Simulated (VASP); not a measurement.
VASP runs on Mg2Sn (space group Fm-3m) share one base input (PBE GGA, plane waves, VASP's PBE PAW potentials (set 64)) and change the settings named in each case.

**POSCAR**
```
Mg2Sn
1
    0.0000000000     3.3287770000     3.3287770000
    3.3287770000     0.0000000000     3.3287770000
    3.3287770000     3.3287770000     0.0000000000
Mg Sn
2 1
Direct
  0.2500000000   0.2500000000   0.2500000000
  0.7500000000   0.7500000000   0.7500000000
  0.0000000000   0.0000000000   0.0000000000
```

KPOINTS:
```
Automatic mesh
0
Gamma
6 6 6
0 0 0
```

**INCAR**
```
PREC=Accurate
ENCUT=300   # plane-wave cut-off (eV)
LWAVE=.FALSE.
LASPH=.TRUE.   # aspherical one-centre terms
NELM=100
EDIFF=1E-6
LREAL=.FALSE.
ALGO=Normal
SYSTEM=Mg2Sn
ISMEAR=0   # Gaussian
SIGMA=0.272   # width (eV)
ISIF=2   # forces and stress, cell fixed
LMAXMIX=4
LCHARG=.FALSE.
GGA=PE
```

POTCAR, in this order: Mg Sn_d (PBE.64 set). Program: vasp_std.

```json
[
 {"change": "base run", "E(σ→0) (eV/atom)": "-2.4522", "pressure (GPa)": "3.07", "−TS (eV)": "-0.0167"},
 {"change": "GGA = PS", "E(σ→0) (eV/atom)": "-2.7629", "pressure (GPa)": "1.64", "−TS (eV)": "-0.0172"},
 {"change": "GGA_COMPAT = .FALSE., LNONCOLLINEAR = .TRUE., LSORBIT = .TRUE., MAGMOM = 0.0 0.0 0.0 0.0 0.0 0.0 0.0 0.0 0.0, program vasp_ncl", "E(σ→0) (eV/atom)": "-2.4716", "pressure (GPa)": "(withheld)", "−TS (eV)": "(withheld)"},
 {"change": "KPOINTS 3×3×3 Γ-centred mesh", "E(σ→0) (eV/atom)": "-2.2674", "pressure (GPa)": "3.31", "−TS (eV)": "-0.0412"}
]
```

Question: What belongs in the gaps?

Answer: 
- GGA_COMPAT = .FALSE., LNONCOLLINEAR = .TRUE., LSORBIT = .TRUE., MAGMOM = 0.0 0.0 0.0 0.0 0.0 0.0 0.0 0.0 0.0, program vasp_ncl, pressure (GPa): 3.01
- GGA_COMPAT = .FALSE., LNONCOLLINEAR = .TRUE., LSORBIT = .TRUE., MAGMOM = 0.0 0.0 0.0 0.0 0.0 0.0 0.0 0.0 0.0, program vasp_ncl, −TS (eV): -0.0168

Energies of different potentials or functionals have different zeros.  Unless said otherwise, spin-orbit coupling is left out, though it shifts the bands of the heavy elements here. At 300 eV the pressure can carry a Pulay error.

Left out are runs that ran out of time, are held back, or changed the cell or the kind of run, fixed moments of cells without a moment, rows past the twelfth, gaps on odd meshes, pressures of charged cells and columns that move by less than the noise.

The structure comes from a computed database's Mg2Sn entry; how it stands against other phases isn't given here. The cell was not relaxed at this level, its lattice was scaled by up to 2.5 %.
